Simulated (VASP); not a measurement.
# NiIr in VASP: a series of runs, part 2 of 2

VASP 6.6.1. The steps go on from the part before.

### 3 Single point, PBE, collinear spin, ferromagnetic start

This run uses another cell than the first one.

Input file INCAR:

```
SYSTEM = NiIr
PREC = Accurate ; ENCUT = 520
EDIFF = 1E-7 ; ISMEAR = -1
SIGMA = 0.1 ; LREAL = .FALSE.
LASPH = .TRUE. ; NELM = 150
ALGO = Normal ; ISIF = 2
LWAVE = .FALSE. ; LCHARG = .FALSE.
ISPIN = 2 ; MAGMOM = 0.4 0.9
LORBIT = 11 ; LMAXMIX = 4
GGA = PE ; NBANDS = 20
```

Input file KPOINTS:

```
Automatic mesh
0
G
  14 14 1
  0 0 0
```

Input file POSCAR:

```
NiIr
1.0
    2.6819773200      0.0000000000      0.0000000000
   -1.3409886600      2.3226597900      0.0000000000
    0.0000000000      0.0000000000     16.0700860000
Ir Ni
1 1
Direct
    0.0000000000      0.0000000000      0.4355920000
    0.6666670000      0.3333330000      0.5644080000
```

Potentials or basis: VASP PAW PBE potentials, release 64 (Ir, Ni).

The run is started by

```
cat potpaw_PBE.64/Ir/POTCAR potpaw_PBE.64/Ni/POTCAR > POTCAR
mpirun -np 1 vasp_std > vasp.out
```

OUTCAR:

```text
SYSTEM = NiIr
   PREC = Accurate
   ENCUT = 520
   EDIFF = 1E-7
   ISMEAR = -1
   LREAL = .FALSE.
   LASPH = .TRUE.
   NELM = 150
   ISIF = 2
   ISPIN = 2
   LORBIT = 11
   GGA = PE

 ion  position               nearest neighbor table
   1  0.000  0.000  0.436-   2 2.59   2 2.59   2 2.59
   2  0.667  0.333  0.564-   1 2.59   1 2.59   1 2.59

  LATTYP: Found a hexagonal cell.
 ALAT       =     2.6819773200
 C/A-ratio  =     5.9918799015

  Lattice vectors:

 A1 = (   2.6819773200,   0.0000000000,   0.0000000000)
 A2 = (  -1.3409886600,   2.3226597900,   0.0000000000)
 A3 = (   0.0000000000,   0.0000000000,  16.0700860000)

Analysis of symmetry for initial positions (statically):
=====================================================================
 Subroutine PRICEL returns:
 Original cell was already a primitive cell.

 Routine SETGRP: Setting up the symmetry group for a
 hexagonal supercell.

 Subroutine GETGRP returns: Found  6 space group operations
 (whereof  6 operations were pure point group operations)
[... 748 lines left out ...]
      6      -2.6457      1.00000
[... 541 lines left out ...]
     19      11.9203      0.00000
     20      12.1466      0.00000

------------------------ aborting loop because EDIFF is reached ----------------------------------------

  FORCE on cell =-STRESS in cart. coord.  units (eV):
  Direction    XX          YY          ZZ          XY          YZ          ZX
  --------------------------------------------------------------------------------------
  -------------------------------------------------------------------------------------
  Total       -3.0211949     -3.0211931     -0.8902043      0.0000000      0.0000000     -0.0000000
  in kB      -48.3537791    -48.3537499    -14.2475889      0.0000000      0.0000000     -0.0000000
  external PRESSURE =     -36.9850393 kB  Pullay stress =       0.0000000 kB

 VOLUME and BASIS-vectors are now :
 -----------------------------------------------------------------------------
  energy-cutoff  :      520.00
  volume of cell :      100.11
      direct lattice vectors                 reciprocal lattice vectors
     2.681977320  0.000000000  0.000000000     0.372859231  0.215270442  0.000000000
    -1.340988660  2.322659790  0.000000000     0.000000000  0.430540884  0.000000000
     0.000000000  0.000000000 16.070086000     0.000000000  0.000000000  0.062227421

 POSITION                                       TOTAL-FORCE (eV/Angst)
 -----------------------------------------------------------------------------------
      0.00000      0.00000      7.00000        -0.000000     -0.000000      0.425174
      1.34099      0.77422      9.07009         0.000000      0.000000     -0.425174
 -----------------------------------------------------------------------------------
    total drift:                               -0.000036      0.000019      0.000679

  FREE ENERGIE OF THE ION-ELECTRON SYSTEM (eV)
  ---------------------------------------------------
  free  energy   TOTEN  =       -12.7258615264 eV

  energy  without entropy=      -12.6072363204  energy(sigma->0) =      -12.66654892

 total charge

# of ion       s       p       d       tot
------------------------------------------
    1        0.692   0.560   6.913   8.166
    2        0.420   0.338   8.286   9.044
--------------------------------------------------
tot          1.112   0.898  15.200  17.210

 magnetization (x)

# of ion       s       p       d       tot
------------------------------------------
    1        0.008  -0.006   0.414   0.417
    2       -0.005  -0.007   0.822   0.810
--------------------------------------------------
tot          0.004  -0.013   1.236   1.227
```

OSZICAR:

```text
N       E                     dE             d eps       ncg     rms          rms(c)
DAV:   1     0.126010218848E+03    0.12601E+03   -0.72850E+03  1920   0.798E+02
DAV:   2    -0.736661615064E+01   -0.13338E+03   -0.11633E+03  1944   0.213E+02
DAV:   3    -0.140379363791E+02   -0.66713E+01   -0.65382E+01  2272   0.605E+01
[... 21 lines left out ...]
DAV:  25    -0.127258600652E+02   -0.30775E-05   -0.14376E-07  1684   0.273E-03    0.543E-04
DAV:  26    -0.127258610424E+02   -0.97725E-06   -0.46767E-08  1692   0.104E-03    0.593E-04
DAV:  27    -0.127258613275E+02   -0.28503E-06   -0.99747E-09  1672   0.304E-04    0.516E-04
DAV:  28    -0.127258614808E+02   -0.15331E-06   -0.81204E-09  1656   0.574E-04    0.184E-04
DAV:  29    -0.127258615264E+02   -0.45597E-07   -0.19279E-09  1688   0.258E-04
   1 F= -.12725862E+02 E0= -.12666549E+02  d E =-.118625E+00  mag=     1.2364
```

stdout:

```text
POSCAR found type information on POSCAR IrNi
 POSCAR found :  2 types and       2 ions
 scaLAPACK will be used
 LDA part: xc-table for (Slater+PW92), standard interpolation
 POSCAR, INCAR and KPOINTS ok, starting setup
 FFT: planning ... GRIDC
 FFT: planning ... GRID_SOFT
 FFT: planning ... GRID
 WAVECAR not read
 entering main loop
```

It took 87 s on 1 thread of AMD EPYC 9R45 (Zen 5), shared host; peak memory 0.26 GiB.

What came out:

```
Free energy                                           : -12.7259 eV
Largest force                                         : 0.425 eV/Å
Net moment                                            : 1.24 μB per cell
Site moments                                          : Ir +0.42; Ni +0.81 μB
Valence electrons inside the program's atomic spheres : Ir 8.17; Ni 9.04
```

Forces on the atoms (eV/Å):
```
Ir   0.000  0.000  0.425
Ni   0.000  0.000 -0.425
```

Caveat: there is no dipole correction, which matters where the two faces differ; spin-orbit coupling is left out, which moves the levels of the heavy elements.

### 4 Single point, PBE, collinear spin, antiferromagnetic start

Input file INCAR:

```
SYSTEM = NiIr
PREC = Accurate
ENCUT = 520
EDIFF = 1E-6
ISMEAR = -1
SIGMA = 0.1
LREAL = .FALSE.
LASPH = .TRUE.
NELM = 150
ALGO = Normal
ISIF = 2
LWAVE = .FALSE.
LCHARG = .FALSE.
ISPIN = 2
MAGMOM = 0 0 1 -1
LORBIT = 11
LMAXMIX = 4
GGA = PE
NBANDS = 31
```

Input file KPOINTS:

```
regular mesh
0
G
  14 7 1
  0 0 0
```

Input file POSCAR:

```
NiIr
1.0
    2.7090680000      0.0000000000      0.0000000000
   -2.7090680000      4.6922420000      0.0000000000
    0.0000000000      0.0000000000     16.0700860000
Ir Ni
2 2
Direct
    0.0000000000      0.0000000000      0.4355920000
    0.0000000000      0.5000000000      0.4355920000
    0.6666670000      0.1666665000      0.5644080000
    0.6666670000      0.6666665000      0.5644080000
```

The run is started by

```
cat potpaw_PBE.64/Ir/POTCAR potpaw_PBE.64/Ni/POTCAR > POTCAR
mpirun -np 1 vasp_std > vasp.out
```

Run time: 6.3 min. Hardware: 1 thread of AMD EPYC 9R45 (Zen 5), shared host; peak memory 0.54 GiB.

Results (log left out):

```yaml
Free_energy: -25.2237 eV
Largest_force: 0.672 eV/Å
Band_gap_on_the_k_mesh: zero (filled and empty bands overlap)
Net_moment: 0.00 μB per cell
Site_moments: Ir -0.02, +0.02; Ni +0.26, -0.26 μB
Valence_electrons_inside_the_program's_atomic_spheres: Ir 8.10; Ni 9.03
```

Forces on the atoms (eV/Å):
```
Ir   0.000 -0.006  0.672
Ir   0.000 -0.006  0.672
Ni   0.000  0.006 -0.672
Ni   0.000  0.006 -0.672
```

Levels at points of the mesh, in eV from the Fermi level:
Spin up:
```tsv
k point	band 17	band 18	band 19	band 20	band 21	band 22
(0.00, 0.00, 0.00)	-0.54	-0.19	0.08	0.46	0.47	0.92
(0.50, 0.00, 0.00)	0.03	0.15	1.61	1.63	1.84	1.85
```
Spin down:
| k point | band 17 | band 18 | band 19 | band 20 | band 21 | band 22 |
| --- | --- | --- | --- | --- | --- | --- |
| (0.00, 0.00, 0.00) | -0.54 | -0.19 | 0.08 | 0.46 | 0.47 | 0.92 |
| (0.50, 0.00, 0.00) | 0.03 | 0.15 | 1.61 | 1.63 | 1.84 | 1.85 |

Caveat: there is no dipole correction, which matters where the two faces differ; spin-orbit coupling is left out, which moves the levels of the heavy elements.

### 5 The runs side by side

| spin | cell | k mesh | gap on the mesh (eV) | moment (μB) | largest force (eV/Å) |
| --- | --- | --- | --- | --- | --- |
| collinear, ferromagnetic start | a = 2.655, b = 2.655, c = 16.070 Å, angles 90.0, 90.0, 120.0°, 2 atoms, atomic positions A | 14 × 14 × 1 | none | 1.19 | 0.29 |
| collinear, ferromagnetic start | a = 2.682, b = 2.682, c = 16.070 Å, angles 90.0, 90.0, 120.0°, 2 atoms, atomic positions A | 14 × 14 × 1 | none | 1.24 | 0.43 |
| collinear, antiferromagnetic start | a = 2.709, b = 5.418, c = 16.070 Å, angles 90.0, 90.0, 120.0°, 4 atoms, atomic positions B | 14 × 7 × 1 | none | 0.00 | 0.67 |

Alike in all rows: task single point; level PBE; potentials or basis VASP PAW PBE potentials, release 64 (Ir, Ni); cutoff (eV) 520; smearing fermi-dirac 0.1 eV.

Caveats: there is no dipole correction, which matters where the two faces differ; spin-orbit coupling is left out, which moves the levels of the heavy elements.

Absolute energies hang on the potentials; compare differences alone.
